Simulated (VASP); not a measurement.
All values below come from AM05 GGA, VASP's PBE PAW potentials (set 64) (plane waves; VASP 6.6.1).

The input files of a VASP run:

### KPOINTS
```
Automatic mesh
0
Gamma
8 8 8
0 0 0
```

**INCAR**
```
SYSTEM = Li2S
PREC = Accurate
ENCUT = 520
EDIFF = 1E-7
NELM = 100
ALGO = Normal
LREAL = .FALSE.
LASPH = .TRUE.
ISMEAR = -5
GGA = AM
LWAVE = .FALSE.
LCHARG = .TRUE.
LORBIT = 11
NEDOS = 601
ISIF = 2
LEFG = .TRUE.
```

POSCAR:
```
Li2S
1
    0.0000000000     2.8453119630     2.8453119630
    2.8453119630    -0.0000000000     2.8453119630
    2.8453119630     2.8453119630     0.0000000000
Li S
2 1
Direct
  0.2500000000   0.2500000000   0.2500000000
  0.7500000000   0.7500000000   0.7500000000
  0.0000000000   1.0000000000   0.0000000000
```

POTCAR, in this order: Li_sv S (PBE.64 set). Program: vasp_std.

What VASP printed:

**OSZICAR**
```
       N       E                     dE             d eps       ncg     rms          rms(c)
DAV:   1     0.359669268687E+02    0.35967E+02   -0.54778E+03   580   0.115E+03
DAV:   2    -0.660765309370E+01   -0.42575E+02   -0.41267E+02   726   0.195E+02
DAV:   3    -0.119703171522E+02   -0.53627E+01   -0.53470E+01  1008   0.546E+01
DAV:   4    -0.121857996723E+02   -0.21548E+00   -0.21532E+00   842   0.126E+01
DAV:   5    -0.121905723381E+02   -0.47727E-02   -0.47724E-02   898   0.164E+00    0.372E+00
DAV:   6    -0.119211953046E+02    0.26938E+00   -0.59143E-01   616   0.358E+00    0.273E+00
DAV:   7    -0.119108163571E+02    0.10379E-01   -0.18472E-01   820   0.224E+00    0.153E+00
DAV:   8    -0.119238912341E+02   -0.13075E-01   -0.38357E-02   746   0.143E+00    0.462E-01
DAV:   9    -0.119234575083E+02    0.43373E-03   -0.27054E-03   804   0.327E-01    0.202E-01
DAV:  10    -0.119244889276E+02   -0.10314E-02   -0.27356E-03   626   0.327E-01    0.167E-01
DAV:  11    -0.119244687811E+02    0.20147E-04   -0.11872E-04   724   0.900E-02    0.488E-02
DAV:  12    -0.119244794459E+02   -0.10665E-04   -0.42184E-05   656   0.464E-02    0.123E-02
DAV:  13    -0.119244793241E+02    0.12182E-06   -0.23613E-06   856   0.139E-02    0.113E-02
DAV:  14    -0.119244788821E+02    0.44198E-06   -0.82816E-07   678   0.793E-03    0.355E-03
DAV:  15    -0.119244789912E+02   -0.10907E-06   -0.17691E-07   606   0.427E-03    0.477E-04
DAV:  16    -0.119244789954E+02   -0.41980E-08   -0.11677E-08   326   0.112E-03
   1 F= -.11924479E+02 E0= -.11924479E+02  d E =0.000000E+00
```

**OUTCAR**
```
------------------------ aborting loop because EDIFF is reached ----------------------------------------
  FORCE on cell =-STRESS in cart. coord.  units (eV):
  Direction    XX          YY          ZZ          XY          YZ          ZX
  --------------------------------------------------------------------------------------
  Total       -0.0477196     -0.0477196     -0.0477196      0.0000000      0.0000000      0.0000000
  in kB       -1.6595403     -1.6595403     -1.6595403      0.0000000      0.0000000      0.0000000
  external PRESSURE =      -1.6595403 kB  Pullay stress =       0.0000000 kB
  volume of cell :       46.07
      direct lattice vectors                 reciprocal lattice vectors
     0.000000000  2.845311963  2.845311963    -0.175727655  0.175727655  0.175727655
     2.845311963  0.000000000  2.845311963     0.175727655 -0.175727655  0.175727655
     2.845311963  2.845311963  0.000000000     0.175727655  0.175727655 -0.175727655
 POSITION                                       TOTAL-FORCE (eV/Angst)
 -----------------------------------------------------------------------------------
      1.42266      1.42266      1.42266         0.000000      0.000000      0.000000
      4.26797      4.26797      4.26797         0.000000     -0.000000     -0.000000
      0.00000      0.00000      0.00000        -0.000000     -0.000000     -0.000000
 -----------------------------------------------------------------------------------
    total drift:                                0.000000     -0.000000      0.000000
  FREE ENERGIE OF THE ION-ELECTRON SYSTEM (eV)
  ---------------------------------------------------
  free  energy   TOTEN  =       -11.9244789954 eV

  energy  without entropy=      -11.9244789954  energy(sigma->0) =      -11.92447900

 total charge

# of ion       s       p       d       tot
------------------------------------------
    1        2.021   0.073   0.000   2.094
    2        2.021   0.073   0.000   2.094
    3        1.294   2.480   0.000   3.775
--------------------------------------------------
tot          5.337   2.626   0.000   7.963

 Electric field gradients after diagonalization (V/A^2)
 (convention: |V_zz| > |V_xx| > |V_yy|)
----------------------------------------------------------------------
 ion       V_xx      V_yy      V_zz     asymmetry (V_yy - V_xx)/ V_zz
----------------------------------------------------------------------
   1      -0.007    -0.007     0.013       0.000
   2      -0.007    -0.007     0.013       0.000
   3       0.000     0.000    -0.001       0.000
```
(Selected blocks of OUTCAR.)

The compound is Li2S in the antifluorite structure. It was relaxed first.
